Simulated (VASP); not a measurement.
# SrO in VASP: how settings move the PBE single point

The PBE single point of rocksalt SrO, under -2.0 % biaxial strain in the (111) plane, free along [111] is repeated with altered inputs. Which of them can be trusted?

The runs shown are made with VASP 6.6.1. PAW datasets, plane waves. The values are computed, spin-unpolarised (in the reference), and not measurements.

### Step 1. The cell

The cell comes from an earlier relaxation with r2SCAN in another program, then strained, with the atoms relaxed again. Some of the altered inputs switch spin polarisation on.

It is trigonal, R-3m (No. 166); conventional cell a = 3.576 Å, c = 9.056 Å, 16.71 Å³ an atom. Near Sr stand 6 O at 2.56 Å; near O stand 6 Sr at 2.56 Å.

As a file:

```
CELL_PARAMETERS angstrom
0.05731 2.58560 2.58560
2.58560 0.05731 2.58560
2.58560 2.58560 0.05731
ATOMIC_POSITIONS crystal
Sr 0.00000 0.00000 0.00000
O 0.50000 0.50000 0.50000
```

### Step 2. Baseline

INCAR

```
ENCUT = 520.000000
SIGMA = 0.020000
EDIFF = 1.00e-07
GGA = PE
PREC = Accurate
IBRION = -1
ISIF = 2
ISMEAR = -1
NBANDS = 15
NELM = 120
NSW = 0
LASPH = .TRUE.
LCHARG = .FALSE.
LWAVE = .FALSE.
LREAL = .FALSE.
```

KPOINTS

```
KPOINTS created by Atomic Simulation Environment
0
Gamma
8 8 8
0 0 0
```

POSCAR

```
Sr O
 1.0000000000000000
     0.0573094069000000    2.5856038861999999    2.5856038861999999
     2.5856038861999999    0.0573094069000000    2.5856038861999999
     2.5856038861999999    2.5856038861999999    0.0573094069000000
 Sr  O
   1   1
Cartesian
  0.0000000000000000  0.0000000000000000  0.0000000000000000
  2.6142585896499999  2.6142585896499999  2.6142585896499999
```

A file KPOINTS_OPT adds named points for the levels; it doesn't enter the self-consistent loop.

Potentials: the recommended PBE PAW datasets, 16 valence electrons.

Started as:

```
$ mpirun -np 1 vasp_std
```

The closing lines of the self-consistent loop in OSZICAR:

```text
DAV:  13    -0.120172988542E+02   -0.10046E-06   -0.12175E-06  2230   0.970E-03    0.321E-03
DAV:  14    -0.120172987403E+02    0.11398E-06   -0.11380E-07  2533   0.255E-03    0.228E-03
DAV:  15    -0.120172987434E+02   -0.31453E-08   -0.67311E-09  1108   0.758E-04
   1 F= -.12017299E+02 E0= -.12017299E+02  d E =-.918094E-13
```

It took 26 s on 1 MPI rank of Intel Xeon Platinum 8488C, shared host; peak memory 0.18 GiB.

Values of the reference: energy (σ→0) -12.0173 eV, pressure 5.05 GPa, gap on the mesh 3.22 eV.

### Step 3. Variant 1

Changes to INCAR since step 2:

```diff
@@ -15 +15,2 @@
 LREAL = .FALSE.
+NELECT = 15.98
```

KPOINTS is that of step 2.

POSCAR is that of step 2.

Started as:

```
$ mpirun -np 1 vasp_std
```

Printed to the terminal (iteration lines stand in OSZICAR):

```text
POSCAR found type information on POSCAR SrO
 POSCAR found :  2 types and       2 ions
 LDA part: xc-table for (Slater+PW92), standard interpolation
 POSCAR, INCAR and KPOINTS ok, starting setup
 FFT: planning ... GRIDC
 FFT: planning ... GRID_SOFT
 FFT: planning ... GRID
 WAVECAR not read
 entering main loop
 the old and the new charge density differ
    0.169E+01
```

OSZICAR:

```text
N       E                     dE             d eps       ncg     rms          rms(c)
DAV:   1     0.662870443076E+02    0.66287E+02   -0.79752E+03  1950   0.975E+02
DAV:   2    -0.111289962439E+02   -0.77416E+02   -0.70995E+02  2625   0.218E+02
DAV:   3    -0.141363858530E+02   -0.30074E+01   -0.29869E+01  2551   0.387E+01
DAV:   4    -0.141936906717E+02   -0.57305E-01   -0.57301E-01  2441   0.534E+00
DAV:   5    -0.141952107327E+02   -0.15201E-02   -0.15200E-02  2493   0.662E-01    0.169E+01
DAV:   6    -0.121855308650E+02    0.20097E+01   -0.63699E+00  1992   0.193E+01    0.198E+01
DAV:   7    -0.120601598267E+02    0.12537E+00   -0.26861E-01  2384   0.465E+00    0.116E+01
DAV:   8    -0.120501077558E+02    0.10052E-01   -0.11330E-01  2566   0.334E+00    0.466E-01
DAV:   9    -0.120515730057E+02   -0.14652E-02   -0.53447E-03  2465   0.467E-01    0.229E-01
DAV:  10    -0.120520622335E+02   -0.48923E-03   -0.44690E-04  2104   0.193E-01    0.793E-02
DAV:  11    -0.120521956109E+02   -0.13338E-03   -0.12539E-04  2132   0.827E-02    0.259E-02
DAV:  12    -0.120522128138E+02   -0.17203E-04   -0.26325E-05  2083   0.376E-02    0.181E-02
DAV:  13    -0.120522129677E+02   -0.15385E-06   -0.11322E-06  2174   0.942E-03    0.312E-03
DAV:  14    -0.120522128578E+02    0.10984E-06   -0.92876E-08  2419   0.234E-03    0.226E-03
DAV:  15    -0.120522128556E+02    0.21907E-08   -0.89065E-09  1087   0.846E-04
   1 F= -.12052213E+02 E0= -.12051845E+02  d E =-.735893E-03
```

From OUTCAR:

```text
k-points           NKPTS =     65   k-points in BZ     NKDIM =     65   number of bands    NBANDS=     15

   NELECT =      15.9800    total number of electrons

   dimension x,y,z NGX =    28 NGY =   28 NGZ =   28
   dimension x,y,z NGXF=    56 NGYF=   56 NGZF=   56

  energy-cutoff  :      520.00
  volume of cell :       33.42
      direct lattice vectors                 reciprocal lattice vectors
     0.057309407  2.585603886  2.585603886    -0.199929426  0.195594121  0.195594121
     2.585603886  0.057309407  2.585603886     0.195594121 -0.199929426  0.195594121
     2.585603886  2.585603886  0.057309407     0.195594121  0.195594121 -0.199929426

 k-points in reciprocal lattice and weights: KPOINTS created by Atomic Simulation Env
   0.00000000  0.00000000  0.00000000       0.002
   0.12500000  0.00000000  0.00000000       0.012
   0.25000000  0.00000000  0.00000000       0.012
   0.37500000  0.00000000 -0.00000000       0.012
   0.50000000  0.00000000  0.00000000       0.006
   0.12500000  0.12500000 -0.00000000       0.012
   0.25000000  0.12500000 -0.00000000       0.023
   0.37500000  0.12500000 -0.00000000       0.023
[... 57 more k-points ...]

 E-fermi :   1.6989

 k-point     1 :       0.0000    0.0000    0.0000
  band No.  band energies     occupation
      1     -30.5824      2.00000
      2     -13.3908      2.00000
      3     -12.2163      2.00000
      4     -12.1934      2.00000
      5     -12.1934      2.00000
      6       1.6801      1.43679
      7       1.7478      0.15953
      8       1.7478      0.15953
      9       5.8520      0.00000
     10       7.7488      0.00000
     11       8.1336      0.00000
     12       8.1336      0.00000
     13      10.2203      0.00000
     14      10.2203      0.00000
     15      14.5726      0.00000

 k-point     2 :       0.1250    0.0000    0.0000
  band No.  band energies     occupation
      1     -30.5601      2.00000
      2     -13.7463      2.00000
      3     -12.2244      2.00000
      4     -12.2098      2.00000
      5     -11.8967      2.00000
      6       1.2848      2.00000
      7       1.4732      1.99997
      8       1.5494      1.99886
      9       6.5575      0.00000
     10       7.8907      0.00000
     11       8.1291      0.00000
     12       8.4609      0.00000
     13      10.6342      0.00000
     14      10.6345      0.00000
     15      15.6298      0.00000

 k-point     3 :       0.2500    0.0000    0.0000
  band No.  band energies     occupation
      1     -30.5057      2.00000
      2     -14.3226      2.00000
      3     -12.2505      2.00000
      4     -12.2488      2.00000
      5     -11.4562      2.00000
      6       0.4481      2.00000
      7       1.0101      2.00000
      8       1.1213      2.00000
      9       7.8246      0.00000
     10       8.1032      0.00000
     11       8.9773      0.00000
     12       9.3522      0.00000
     13      11.6636      0.00000
     14      11.6690      0.00000
     15      17.7162      0.00000

[... the tables of k-points 4 to 65 left out ...]

  Total        0.9547192      0.9547192      0.9547192     -0.2583311     -0.2583311     -0.2583311
  in kB       45.7669921     45.7669921     45.7669921    -12.3837867    -12.3837867    -12.3837867
  external PRESSURE =      45.7669921 kB  Pullay stress =       0.0000000 kB

 POSITION                                       TOTAL-FORCE (eV/Angst)
 -----------------------------------------------------------------------------------
      0.00000      0.00000      0.00000        -0.000000      0.000000     -0.000000
      2.61426      2.61426      2.61426         0.000000     -0.000000      0.000000
 -----------------------------------------------------------------------------------
    total drift:                                0.000000      0.000000      0.000000

  FREE ENERGIE OF THE ION-ELECTRON SYSTEM (eV)
  ---------------------------------------------------
  free  energy   TOTEN  =       -12.0522128556 eV

  energy  without entropy=      -12.0514769629  energy(sigma->0) =      -12.05184491
```

It took 35 s on 1 MPI rank of Intel Xeon Platinum 8488C, shared host; peak memory 0.18 GiB.

Changed: NELECT = 15.98. The run ends normally. Its total energy is on another scale than the reference's; the pressure goes from 5.1 to 4.6 GPa. The pressure of a charged cell depends on the background and is no physical response. The cell is charged, with a uniform background to balance it.

### Step 4. Variant 2

Changes to INCAR since step 2:

```diff
@@ -15 +15,3 @@
 LREAL = .FALSE.
+ISPIN = 2
+MAGMOM = 0.5 0.5
```

KPOINTS

```
KPOINTS created by Atomic Simulation Environment
0
Gamma
5 5 5
0 0 0
```

POSCAR is that of step 2.

Started as:

```
$ mpirun -np 1 vasp_std
```

Standard output, without the iteration lines:

```text
POSCAR found type information on POSCAR SrO
 POSCAR found :  2 types and       2 ions
 LDA part: xc-table for (Slater+PW92), standard interpolation
 POSCAR, INCAR and KPOINTS ok, starting setup
 FFT: planning ... GRIDC
 FFT: planning ... GRID_SOFT
 FFT: planning ... GRID
 WAVECAR not read
 entering main loop
```

OSZICAR:

```text
N       E                     dE             d eps       ncg     rms          rms(c)
DAV:   1     0.685044067067E+02    0.68504E+02   -0.83407E+03  1140   0.101E+03
DAV:   2    -0.109863944434E+02   -0.79491E+02   -0.71575E+02  1535   0.218E+02
DAV:   3    -0.140273246494E+02   -0.30409E+01   -0.30236E+01  1455   0.387E+01
DAV:   4    -0.140821464102E+02   -0.54822E-01   -0.54779E-01  1354   0.539E+00
DAV:   5    -0.140839863340E+02   -0.18399E-02   -0.18399E-02  1490   0.758E-01    0.173E+01
DAV:   6    -0.121450390312E+02    0.19389E+01   -0.66063E+00  1140   0.196E+01    0.201E+01
DAV:   7    -0.120256573240E+02    0.11938E+00   -0.28717E-01  1343   0.476E+00    0.117E+01
DAV:   8    -0.120142651769E+02    0.11392E-01   -0.11551E-01  1490   0.335E+00    0.124E+00
DAV:   9    -0.120158873084E+02   -0.16221E-02   -0.55568E-03  1479   0.496E-01    0.348E-01
DAV:  10    -0.120162481542E+02   -0.36085E-03   -0.20540E-04  1273   0.117E-01    0.165E-01
DAV:  11    -0.120166484430E+02   -0.40029E-03   -0.43869E-04  1168   0.164E-01    0.618E-02
DAV:  12    -0.120166753403E+02   -0.26897E-04   -0.28365E-05  1445   0.418E-02    0.247E-02
DAV:  13    -0.120166814095E+02   -0.60692E-05   -0.30955E-06  1210   0.160E-02    0.139E-02
DAV:  14    -0.120166874187E+02   -0.60092E-05   -0.55906E-06  1147   0.168E-02    0.431E-03
DAV:  15    -0.120166878606E+02   -0.44192E-06   -0.40569E-07  1356   0.466E-03    0.161E-03
DAV:  16    -0.120166878302E+02    0.30402E-07   -0.26644E-08   955   0.133E-03
   1 F= -.12016688E+02 E0= -.12016688E+02  d E =-.976935E-11  mag=    -0.0000
```

Parts of OUTCAR:

```text
k-points           NKPTS =     19   k-points in BZ     NKDIM =     19   number of bands    NBANDS=     15

   NELECT =      16.0000    total number of electrons

   dimension x,y,z NGX =    28 NGY =   28 NGZ =   28
   dimension x,y,z NGXF=    56 NGYF=   56 NGZF=   56

  energy-cutoff  :      520.00
  volume of cell :       33.42
      direct lattice vectors                 reciprocal lattice vectors
     0.057309407  2.585603886  2.585603886    -0.199929426  0.195594121  0.195594121
     2.585603886  0.057309407  2.585603886     0.195594121 -0.199929426  0.195594121
     2.585603886  2.585603886  0.057309407     0.195594121  0.195594121 -0.199929426

 k-points in reciprocal lattice and weights: KPOINTS created by Atomic Simulation Env
   0.00000000  0.00000000  0.00000000       0.008
   0.20000000  0.00000000  0.00000000       0.048
   0.40000000 -0.00000000 -0.00000000       0.048
   0.20000000  0.20000000  0.00000000       0.048
   0.40000000  0.20000000 -0.00000000       0.096
  -0.40000000  0.20000000  0.00000000       0.096
  -0.20000000  0.20000000  0.00000000       0.048
   0.40000000  0.40000000 -0.00000000       0.048
[... 11 more k-points ...]

 E-fermi :   2.1989

 k-point     1 :       0.0000    0.0000    0.0000
  band No.  band energies     occupation
      1     -30.5951      1.00000
      2     -13.3632      1.00000
      3     -12.2277      1.00000
      4     -12.2056      1.00000
      5     -12.2056      1.00000
      6       1.7020      1.00000
      7       1.7760      1.00000
      8       1.7760      1.00000
      9       5.8372      0.00000
     10       7.7344      0.00000
     11       8.1187      0.00000
     12       8.1187      0.00000
     13      10.2096      0.00000
     14      10.2096      0.00000
     15      14.5479      0.00000

 k-point     2 :       0.2000    0.0000    0.0000
  band No.  band energies     occupation
      1     -30.5423      1.00000
      2     -14.0831      1.00000
      3     -12.2508      1.00000
      4     -12.2442      1.00000
      5     -11.6203      1.00000
      6       0.8029      1.00000
      7       1.2233      1.00000
      8       1.3260      1.00000
      9       7.4189      0.00000
     10       7.8093      0.00000
     11       8.5642      0.00000
     12       8.9289      0.00000
     13      11.1962      0.00000
     14      11.1975      0.00000
     15      16.8985      0.00000

 k-point     3 :       0.4000   -0.0000   -0.0000
  band No.  band energies     occupation
      1     -30.4550      1.00000
      2     -14.8080      1.00000
      3     -12.3051      1.00000
      4     -12.2911      1.00000
      5     -11.1094      1.00000
      6      -0.2950      1.00000
      7       0.5697      1.00000
      8       0.7183      1.00000
      9       8.2000      0.00000
     10       9.8841      0.00000
     11      10.2138      0.00000
     12      10.6062      0.00000
     13      13.1740      0.00000
     14      13.2226      0.00000
     15      17.3211      0.00000

[... the tables of k-points 4 to 19 left out ...]

  Total        1.0543078      1.0543078      1.0543078     -0.2674909     -0.2674909     -0.2674909
  in kB       50.5410382     50.5410382     50.5410382    -12.8228832    -12.8228832    -12.8228832
  external PRESSURE =      50.5410382 kB  Pullay stress =       0.0000000 kB

 POSITION                                       TOTAL-FORCE (eV/Angst)
 -----------------------------------------------------------------------------------
      0.00000      0.00000      0.00000         0.000000     -0.000000      0.000000
      2.61426      2.61426      2.61426        -0.000000      0.000000     -0.000000
 -----------------------------------------------------------------------------------
    total drift:                                0.000000      0.000000      0.000000

  FREE ENERGIE OF THE ION-ELECTRON SYSTEM (eV)
  ---------------------------------------------------
  free  energy   TOTEN  =       -12.0166878302 eV

  energy  without entropy=      -12.0166878302  energy(sigma->0) =      -12.01668783
```

It took 20 s on 1 MPI rank of Intel Xeon Platinum 8488C, shared host; peak memory 0.18 GiB.

Changed: ISPIN = 2, MAGMOM = 0.5 0.5, mesh 5×5×5. The run ends normally. Against the reference the energy moves by +0.3 meV/atom. The run starts with moments and ends with 0.00 μB a cell: no net moment is left.

### Step 5. Variant 3

INCAR

```
ENCUT = 520.000000
EDIFF = 1.00e-07
GGA = PE
PREC = Accurate
IBRION = -1
ISIF = 2
NBANDS = 15
NSW = 0
LASPH = .TRUE.
LCHARG = .FALSE.
LWAVE = .FALSE.
LREAL = .FALSE.
ISMEAR = 0
SIGMA = 0.1
IVDW = 11
NELM = 89
```

KPOINTS is that of step 2.

POSCAR is that of step 2.

Started as:

```
$ mpirun -np 1 vasp_std
```

Printed to the terminal (iteration lines stand in OSZICAR):

```text
POSCAR found type information on POSCAR SrO
 POSCAR found :  2 types and       2 ions
 LDA part: xc-table for (Slater+PW92), standard interpolation
 POSCAR, INCAR and KPOINTS ok, starting setup
 FFT: planning ... GRIDC
 FFT: planning ... GRID_SOFT
 FFT: planning ... GRID
 WAVECAR not read
 entering main loop
```

OSZICAR:

```text
N       E                     dE             d eps       ncg     rms          rms(c)
DAV:   1     0.664889142081E+02    0.66489E+02   -0.85357E+03  1950   0.105E+03
DAV:   2    -0.111466498309E+02   -0.77636E+02   -0.71095E+02  2625   0.218E+02
DAV:   3    -0.141656899628E+02   -0.30190E+01   -0.30026E+01  2551   0.388E+01
DAV:   4    -0.142230247289E+02   -0.57335E-01   -0.57332E-01  2441   0.535E+00
DAV:   5    -0.142245453129E+02   -0.15206E-02   -0.15206E-02  2493   0.662E-01    0.170E+01
DAV:   6    -0.121594231189E+02    0.20651E+01   -0.65941E+00  1992   0.196E+01    0.200E+01
DAV:   7    -0.120262813146E+02    0.13314E+00   -0.28210E-01  2377   0.476E+00    0.117E+01
DAV:   8    -0.120151892053E+02    0.11092E-01   -0.11653E-01  2573   0.339E+00    0.491E-01
DAV:   9    -0.120166843308E+02   -0.14951E-02   -0.55449E-03  2464   0.476E-01    0.231E-01
DAV:  10    -0.120171470804E+02   -0.46275E-03   -0.44795E-04  2104   0.197E-01    0.813E-02
DAV:  11    -0.120172810510E+02   -0.13397E-03   -0.12884E-04  2153   0.842E-02    0.266E-02
DAV:  12    -0.120172987538E+02   -0.17703E-04   -0.26019E-05  2076   0.376E-02    0.188E-02
DAV:  13    -0.120172988542E+02   -0.10044E-06   -0.12175E-06  2230   0.970E-03    0.321E-03
DAV:  14    -0.120172987403E+02    0.11397E-06   -0.11380E-07  2533   0.255E-03    0.228E-03
DAV:  15    -0.120172987434E+02   -0.31662E-08   -0.67309E-09  1108   0.758E-04
   1 F= -.12376852E+02 E0= -.12376852E+02  d E =-.583984E-14
```

Parts of OUTCAR:

```text
k-points           NKPTS =     65   k-points in BZ     NKDIM =     65   number of bands    NBANDS=     15

   NELECT =      16.0000    total number of electrons

   dimension x,y,z NGX =    28 NGY =   28 NGZ =   28
   dimension x,y,z NGXF=    56 NGYF=   56 NGZF=   56

  energy-cutoff  :      520.00
  volume of cell :       33.42
      direct lattice vectors                 reciprocal lattice vectors
     0.057309407  2.585603886  2.585603886    -0.199929426  0.195594121  0.195594121
     2.585603886  0.057309407  2.585603886     0.195594121 -0.199929426  0.195594121
     2.585603886  2.585603886  0.057309407     0.195594121  0.195594121 -0.199929426

 k-points in reciprocal lattice and weights: KPOINTS created by Atomic Simulation Env
   0.00000000  0.00000000  0.00000000       0.002
   0.12500000  0.00000000  0.00000000       0.012
   0.25000000  0.00000000  0.00000000       0.012
   0.37500000  0.00000000 -0.00000000       0.012
   0.50000000  0.00000000  0.00000000       0.006
   0.12500000  0.12500000 -0.00000000       0.012
   0.25000000  0.12500000 -0.00000000       0.023
   0.37500000  0.12500000 -0.00000000       0.023
[... 57 more k-points ...]

 E-fermi :   2.2681

 k-point     1 :       0.0000    0.0000    0.0000
  band No.  band energies     occupation
      1     -30.5949      2.00000
      2     -13.3647      2.00000
      3     -12.2274      2.00000
      4     -12.2054      2.00000
      5     -12.2054      2.00000
      6       1.7006      2.00000
      7       1.7746      2.00000
      8       1.7746      2.00000
      9       5.8367      0.00000
     10       7.7344      0.00000
     11       8.1187      0.00000
     12       8.1187      0.00000
     13      10.2096      0.00000
     14      10.2096      0.00000
     15      14.5473      0.00000

 k-point     2 :       0.1250    0.0000    0.0000
  band No.  band energies     occupation
      1     -30.5726      2.00000
      2     -13.7289      2.00000
      3     -12.2358      2.00000
      4     -12.2218      2.00000
      5     -11.8997      2.00000
      6       1.3058      2.00000
      7       1.4933      2.00000
      8       1.5749      2.00000
      9       6.5454      0.00000
     10       7.8767      0.00000
     11       8.1148      0.00000
     12       8.4464      0.00000
     13      10.6250      0.00000
     14      10.6252      0.00000
     15      15.6058      0.00000

 k-point     3 :       0.2500    0.0000    0.0000
  band No.  band energies     occupation
      1     -30.5182      2.00000
      2     -14.3116      2.00000
      3     -12.2619      2.00000
      4     -12.2610      2.00000
      5     -11.4523      2.00000
      6       0.4635      2.00000
      7       1.0276      2.00000
      8       1.1443      2.00000
      9       7.8158      0.00000
     10       8.0900      0.00000
     11       8.9650      0.00000
     12       9.3389      0.00000
     13      11.6569      0.00000
     14      11.6625      0.00000
     15      17.6953      0.00000

[... the tables of k-points 4 to 65 left out ...]

  Total       0.57717     0.57717     0.57717    -0.26068    -0.26068    -0.26068
  in kB      27.66808    27.66808    27.66808   -12.49618   -12.49618   -12.49618
  external pressure =       27.67 kB  Pullay stress =        0.00 kB

 POSITION                                       TOTAL-FORCE (eV/Angst)
 -----------------------------------------------------------------------------------
      0.00000      0.00000      0.00000         0.000000      0.000000      0.000000
      2.61426      2.61426      2.61426        -0.000000     -0.000000     -0.000000
 -----------------------------------------------------------------------------------
    total drift:                                0.000000      0.000000      0.000000

  FREE ENERGIE OF THE ION-ELECTRON SYSTEM (eV)
  ---------------------------------------------------
  free  energy   TOTEN  =       -12.3768521490 eV

  energy  without entropy=      -12.3768521490  energy(sigma->0) =      -12.37685215
```

Run time: 26 s. Hardware: 1 MPI rank of Intel Xeon Platinum 8488C, shared host; peak memory 0.18 GiB.

Changed: ISMEAR = 0, SIGMA = 0.1, IVDW = 11, NELM = 89. The run ends normally. Its total energy is on another scale than the reference's; the pressure goes from 5.1 to 2.8 GPa. The dispersion term adds attraction between the atoms and leaves the bands as they are.

[end of part 1 of 2]
